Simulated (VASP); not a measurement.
Level of theory: PBE GGA, VASP's PBE PAW potentials (set 64) (plane waves; VASP).

VASP ran on this input.

**INCAR**
```
# general
SYSTEM   =  CdSiP2
PREC     =  Accurate
ENCUT    =  300
LREAL    =  .FALSE.
LASPH    =  .TRUE.

# electronic loop
EDIFF    =  1E-6
NELM     =  100
ALGO     =  Normal
LMAXMIX  =  4

# smearing
ISMEAR   =  0
SIGMA    =  0.272

# functional
GGA      =  PE

# ions
ISIF     =  2

# output
LWAVE    =  .FALSE.
LCHARG   =  .FALSE.
```

### POSCAR
```
CdSiP2
1
   -2.7209320000     2.7209320000     5.3621230000
    2.7209320000    -2.7209320000     5.3621230000
    2.7209320000     2.7209320000    -5.3621230000
Cd Si P
2 2 4
Direct
  0.7500000000   0.2500000000   0.5000000000
  0.0000000000   0.0000000000   0.0000000000
  0.2500000000   0.7500000000   0.5000000000
  0.5000000000   0.5000000000   0.0000000000
  0.1324000000   0.1250000000   0.5074000000
  0.6176000000   0.6250000000   0.4926000000
  0.3750000000   0.8676000000   0.9926000000
  0.8750000000   0.3824000000   0.0074000000
```

File KPOINTS:
```
Automatic mesh
0
Gamma
7 7 7
0 0 0
```

POTCAR, in this order: Cd Si P (PBE.64 set). Program: vasp_std.

What VASP printed:

OUTCAR:
```
 ion  position               nearest neighbor table
   1  0.750  0.250  0.500-   8 2.37   5 2.37   7 2.37   6 2.37
   2  0.000  0.000  0.000-   5 2.37   8 2.37   6 2.37   7 2.37
   3  0.250  0.750  0.500-   5 2.32   6 2.32   7 2.32   8 2.32
   4  0.500  0.500  0.000-   5 2.32   6 2.32   7 2.32   8 2.32
   5  0.132  0.125  0.507-   3 2.32   4 2.32   1 2.37   2 2.37
   6  0.618  0.625  0.493-   3 2.32   4 2.32   2 2.37   1 2.37
   7  0.375  0.868  0.993-   3 2.32   4 2.32   1 2.37   2 2.37
   8  0.875  0.382  0.007-   3 2.32   4 2.32   2 2.37   1 2.37
  LATTYP: Found a body centered tetragonal cell.
 ALAT       =     5.4418640000
 C/A-ratio  =     1.9706934977
 Subroutine PRICEL returns:
 Original cell was already a primitive cell.
 Subroutine GETGRP returns: Found  8 space group operations
The static configuration has the point symmetry S_4 .
 The point group associated with its full space group is D_2d.
The dynamic configuration has the point symmetry S_4 .
 Subroutine INISYM returns: Found  8 space group operations
 Subroutine IBZKPT returns following result:
 Found     40 irreducible k-points:

 Following reciprocal coordinates:
            Coordinates               Weight
  0.000000  0.000000  0.000000      1.000000
  0.142857  0.000000 -0.000000      8.000000
  0.285714 -0.000000  0.000000      8.000000
  0.428571  0.000000  0.000000      8.000000
  0.142857  0.142857  0.000000      8.000000
  0.285714  0.142857  0.000000     16.000000
  0.428571  0.142857  0.000000     16.000000
 -0.428571  0.142857  0.000000     16.000000
 -0.285714  0.142857 -0.000000     16.000000
 -0.142857  0.142857  0.000000      4.000000
  0.285714  0.285714  0.000000      8.000000
  0.428571  0.285714 -0.000000     16.000000
 -0.428571  0.285714 -0.000000     16.000000
 -0.285714  0.285714  0.000000      4.000000
  0.428571  0.428571 -0.000000      8.000000
 -0.428571  0.428571  0.000000      4.000000
...
```

### OSZICAR
```
       N       E                     dE             d eps       ncg     rms          rms(c)
DAV:   1     0.202215524196E+03    0.20222E+03   -0.17837E+04  2496   0.966E+02
DAV:   2    -0.241103265108E+02   -0.22633E+03   -0.22139E+03  2813   0.255E+02
DAV:   3    -0.354206594350E+02   -0.11310E+02   -0.11257E+02  3065   0.571E+01
DAV:   4    -0.355739468784E+02   -0.15329E+00   -0.15301E+00  2908   0.673E+00
DAV:   5    -0.355775149536E+02   -0.35681E-02   -0.35670E-02  3091   0.900E-01    0.170E+01
DAV:   6    -0.342001553745E+02    0.13774E+01   -0.35990E+00  2894   0.213E+01    0.123E+01
DAV:   7    -0.340925538658E+02    0.10760E+00   -0.18347E+00  2949   0.690E+00    0.446E+00
DAV:   8    -0.340782127082E+02    0.14341E-01   -0.20169E-01  2858   0.475E+00    0.116E+00
DAV:   9    -0.340775766682E+02    0.63604E-03   -0.22352E-02  2998   0.183E+00    0.299E-01
DAV:  10    -0.340775179688E+02    0.58699E-04   -0.27013E-03  2872   0.403E-01    0.847E-02
DAV:  11    -0.340776686372E+02   -0.15067E-03   -0.10201E-03  3028   0.276E-01    0.673E-02
DAV:  12    -0.340776490313E+02    0.19606E-04   -0.25287E-04  2915   0.183E-01    0.411E-02
DAV:  13    -0.340776672325E+02   -0.18201E-04   -0.27522E-05  3012   0.432E-02    0.218E-02
DAV:  14    -0.340776654705E+02    0.17619E-05   -0.13413E-05  2872   0.440E-02    0.231E-03
DAV:  15    -0.340776656681E+02   -0.19752E-06   -0.23838E-06  2130   0.105E-02
   1 F= -.34077666E+02 E0= -.34077649E+02  d E =-.329391E-04
```

OUTCAR:
```
------------------------ aborting loop because EDIFF is reached ----------------------------------------
  FORCE on cell =-STRESS in cart. coord.  units (eV):
  Direction    XX          YY          ZZ          XY          YZ          ZX
  --------------------------------------------------------------------------------------
  Total        9.3586283      9.3586283      8.2278469      0.0000000      0.0000000      0.0000000
  in kB       94.4257932     94.4257932     83.0165428      0.0000000      0.0000000      0.0000000
  external PRESSURE =      90.6227098 kB  Pullay stress =       0.0000000 kB
  volume of cell :      158.79
      direct lattice vectors                 reciprocal lattice vectors
    -2.720932000  2.720932000  5.362123000     0.000000000  0.183760564  0.093246649
     2.720932000 -2.720932000  5.362123000     0.183760564  0.000000000  0.093246649
     2.720932000  2.720932000 -5.362123000     0.183760564  0.183760564  0.000000000
  FREE ENERGIE OF THE ION-ELECTRON SYSTEM (eV)
  ---------------------------------------------------
  free  energy   TOTEN  =       -34.0776656681 eV

  energy  without entropy=      -34.0776327290  energy(sigma->0) =      -34.07764920
```
(Selected blocks of OUTCAR.)

File OUTCAR:
```
 val. band max:        4.9919924232   @ k =   0.0000   0.0000   0.0000

 cond. band min:       6.1424624375   @ k =  -0.4286   0.4286   0.4286


 Fermi energy:         5.5377163959

 k-point     1 :       0.0000    0.0000    0.0000
  band No.  band energies     occupation
      1      -8.1078      2.00000
      2      -5.9987      2.00000
      3      -5.9987      2.00000
      4      -5.9675      2.00000
      5      -4.1660      2.00000
      6      -4.0342      2.00000
      7      -3.9755      2.00000
      8      -3.9755      2.00000
      9      -3.7849      2.00000
     10      -3.6768      2.00000
     11      -3.6016      2.00000
     12      -3.0704      2.00000
     13      -3.0515      2.00000
     14      -2.9426      2.00000
     15      -2.9426      2.00000
     16      -1.6701      2.00000
     17      -0.0635      2.00000
     18       0.5825      2.00000
     19       0.5825      2.00000
     20       0.9291      2.00000
     21       1.3189      2.00000
     22       2.3367      2.00000
     23       2.3367      2.00000
     24       4.8731      1.99945
     25       4.8731      1.99945
     26       4.9920      1.99545
     27       6.1748      0.00092
     28       6.8705      0.00000
     29       6.9333      0.00000
     30       7.9354      0.00000
     31       7.9355      0.00000

 k-point     2 :       0.1429    0.0000   -0.0000
  band No.  band energies     occupation
      1      -8.0210      2.00000
      2      -6.0888      2.00000
      3      -6.0317      2.00000
      4      -5.9915      2.00000
      5      -4.1385      2.00000
      6      -4.0420      2.00000
      7      -4.0109      2.00000
      8      -3.9602      2.00000
      9      -3.7634      2.00000
     10      -3.6988      2.00000
     11      -3.5893      2.00000
     12      -3.3253      2.00000
     13      -3.1060      2.00000
     14      -3.0429      2.00000
     15      -2.6538      2.00000
     16      -1.5338      2.00000
     17      -0.0442      2.00000
...
```

At this cut-off the stress carries a Pulay error, which pulls relaxed volumes low.

The structure was generated: CdSiP2 was put into an ordered model structure, which need not be its known phase. The cell was not relaxed at this level. The run is one of a series of settings (KPOINTS 7×7×7 Γ-centred mesh against the base run), some of them coarse on purpose.
